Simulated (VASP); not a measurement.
# NaH in VASP 6.6.1, single-point calculation

INCAR

```
ISPIN = 2
EDIFF = 1E-7
NBANDS = 11
ENCUT = 520
IBRION = -1
NELM = 80
LCHARG = .FALSE.
PREC = Accurate
LASPH = .TRUE.
GGA = PE
SIGMA = 0.02
LWAVE = .FALSE.
LREAL = .FALSE.
NSW = 0
MAGMOM = 1
ISMEAR = -1
ISIF = 2
```

KPOINTS

```
KPOINTS created by Atomic Simulation Environment
0
Gamma
10 10 10
0 0 0
```

POSCAR

```
Na H
 1.0000000000000000
     0.0114975801000000    2.3970223070999999    2.3970223070999999
     2.3970223070999999    0.0114975801000000    2.3970223070999999
     2.3970223070999999    2.3970223070999999    0.0114975801000000
 Na  H
   1   1
Cartesian
  0.0000000000000000  0.0000000000000000  0.0000000000000000
  2.4027710971499987  2.4027710971499987  2.4027710971499996
```

The recommended PBE PAW datasets give the neutral cell 8 valence electrons.

Command

```
mpirun -np 1 vasp_std
```

Standard output (part)

```
POSCAR found type information on POSCAR NaH
 POSCAR found :  2 types and       2 ions
|     EEEEEEE  RRRRRR   RRRRRR   OOOOOOO  RRRRRR      ###     ###     ###     |
|     E        R     R  R     R  O     O  R     R     ###     ###     ###     |
|     E        R     R  R     R  O     O  R     R     ###     ###     ###     |
|     EEEEE    RRRRRR   RRRRRR   O     O  RRRRRR       #       #       #      |
|     E        R    R   R    R   O     O  R    R      ###     ###     ###     |
|     EEEEEEE  R     R  R     R  OOOOOOO  R     R     ###     ###     ###     |
|     ERROR: You have set 1 value(s) for MAGMOM; however for                  |
|     spin-polarized calculations (ISPIN=2), MAGMOM has to be a list of       |
|     NIONS values. NIONS=2 in your calculation.                              |
|       ---->  I REFUSE TO CONTINUE WITH THIS SICK JOB ... BYE!!! <----       |
```

VASP stopped before the first electronic step.

Problem. Find the fault in these files.

Solution. Too few starting moments. VASP stopped before the first electronic step.

The VASP run behind this (2 atoms in its input) lasted 0.9 s of wall time on one MPI rank of Intel Xeon Platinum 8488C. The host was shared, so the time is rough.
